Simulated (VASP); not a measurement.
Method: r2SCAN meta-GGA, VASP's PBE PAW potentials (set 64) (plane waves; VASP).

Input for VASP

**POSCAR**
```
SrTe
4.7450720
  0.0000000000   0.7071067994   0.7071067994
  0.7071067994   0.0000000000   0.7071067994
  0.7071067994   0.7071067994   0.0000000000
Sr Te
1 1
direct
  0.0000000000   0.0000000000   0.0000000000
  0.5149019185   0.4850980815   0.4850980815
```

### INCAR
```
! general
SYSTEM   =  SrTe
PREC     =  Accurate
ENCUT    =  480
LREAL    =  F
LASPH    =  T

! electronic loop
EDIFF    =  1E-7
NELM     =  100
ALGO     =  Normal
LMAXMIX  =  4
LMIXTAU  =  T

! smearing
ISMEAR   =  0
SIGMA    =  0.05

! functional
METAGGA  =  R2SCAN

! ions
ISIF     =  2

! output
LWAVE    =  F
LCHARG   =  F
```

File KPOINTS:
```
Automatic mesh
0
Gamma
6 6 6
0 0 0
```

POTCAR, in this order: Sr_sv Te (PBE.64 set). Program: vasp_std.

Output

OSZICAR:
```
       N       E                     dE             d eps       ncg     rms          rms(c)
DAV:   1     0.364733481435E+02    0.36473E+02   -0.68381E+03   720   0.111E+03
DAV:   2    -0.436260100536E+02   -0.80099E+02   -0.75250E+02   884   0.209E+02
DAV:   3    -0.484211027266E+02   -0.47951E+01   -0.47539E+01  1088   0.472E+01
DAV:   4    -0.486831101526E+02   -0.26201E+00   -0.26143E+00  1072   0.973E+00
DAV:   5    -0.486861448431E+02   -0.30347E-02   -0.30342E-02   980   0.117E+00    0.130E+01
DAV:   6    -0.444726376740E+02    0.42135E+01   -0.19112E+00  1028   0.884E+00    0.887E+00
DAV:   7    -0.453297505024E+02   -0.85711E+00   -0.87041E-01  1000   0.921E+00    0.149E+00
DAV:   8    -0.452598550177E+02    0.69895E-01   -0.63599E-01   912   0.653E+00    0.246E+00
DAV:   9    -0.444042308561E+02    0.85562E+00   -0.20060E-01   744   0.471E+00    0.120E+00
DAV:  10    -0.445433487959E+02   -0.13912E+00   -0.37646E-02   920   0.196E+00    0.374E-01
DAV:  11    -0.445057931967E+02    0.37556E-01   -0.91072E-02   736   0.329E+00    0.914E-01
DAV:  12    -0.445420662067E+02   -0.36273E-01   -0.27577E-02   744   0.181E+00    0.376E-01
DAV:  13    -0.445758016150E+02   -0.33735E-01   -0.82830E-03   760   0.843E-01    0.269E-01
DAV:  14    -0.445822402763E+02   -0.64387E-02   -0.17475E-03   816   0.507E-01    0.759E-02
DAV:  15    -0.445825627501E+02   -0.32247E-03   -0.63749E-04   848   0.305E-01    0.973E-02
DAV:  16    -0.445826689242E+02   -0.10617E-03   -0.17050E-04   952   0.142E-01    0.117E-01
DAV:  17    -0.445827284396E+02   -0.59515E-04   -0.21136E-05   888   0.556E-02    0.954E-02
DAV:  18    -0.445827729714E+02   -0.44532E-04   -0.51143E-05   816   0.873E-02    0.500E-02
DAV:  19    -0.445828148940E+02   -0.41923E-04   -0.32043E-05   980   0.606E-02    0.203E-02
DAV:  20    -0.445828155751E+02   -0.68106E-06   -0.65579E-06  1044   0.293E-02    0.576E-03
DAV:  21    -0.445828177005E+02   -0.21254E-05   -0.12629E-06   900   0.158E-02    0.766E-03
DAV:  22    -0.445828187532E+02   -0.10527E-05   -0.12470E-06   836   0.126E-02    0.360E-03
DAV:  23    -0.445828185931E+02    0.16013E-06   -0.95558E-07  1140   0.709E-03    0.112E-03
DAV:  24    -0.445828185632E+02    0.29955E-07   -0.55738E-08   604   0.295E-03
   1 F= -.44582819E+02 E0= -.44582819E+02  d E =-.376488E-12
```

### OUTCAR
```
------------------------ aborting loop because EDIFF is reached ----------------------------------------
  FORCE on cell =-STRESS in cart. coord.  units (eV):
  Direction    XX          YY          ZZ          XY          YZ          ZX
  --------------------------------------------------------------------------------------
  Total        0.1774694     -0.0084783     -0.0084783      0.0000000     -0.0000000      0.0000000
  in kB        3.7637477     -0.1798060     -0.1798060      0.0000000     -0.0000000      0.0000000
  external PRESSURE =       1.1347119 kB  Pullay stress =       0.0000000 kB
  volume of cell :       75.55
      direct lattice vectors                 reciprocal lattice vectors
     0.000000000  3.355272675  3.355272675    -0.149019185  0.149019185  0.149019185
     3.355272675  0.000000000  3.355272675     0.149019185 -0.149019185  0.149019185
     3.355272675  3.355272675  0.000000000     0.149019185  0.149019185 -0.149019185
 POSITION                                       TOTAL-FORCE (eV/Angst)
 -----------------------------------------------------------------------------------
      0.00000      0.00000      0.00000        -0.267735      0.000000      0.000000
      3.25527      3.35527      3.35527         0.267735      0.000000      0.000000
 -----------------------------------------------------------------------------------
    total drift:                               -0.000312     -0.000000     -0.000000
  FREE ENERGIE OF THE ION-ELECTRON SYSTEM (eV)
  ---------------------------------------------------
  free  energy   TOTEN  =       -44.5828185632 eV

  energy  without entropy=      -44.5828185631  energy(sigma->0) =      -44.58281856
```
(Selected blocks of OUTCAR.)

The compound is SrTe in the rock salt structure. This cell was strained or had an atom moved on purpose.
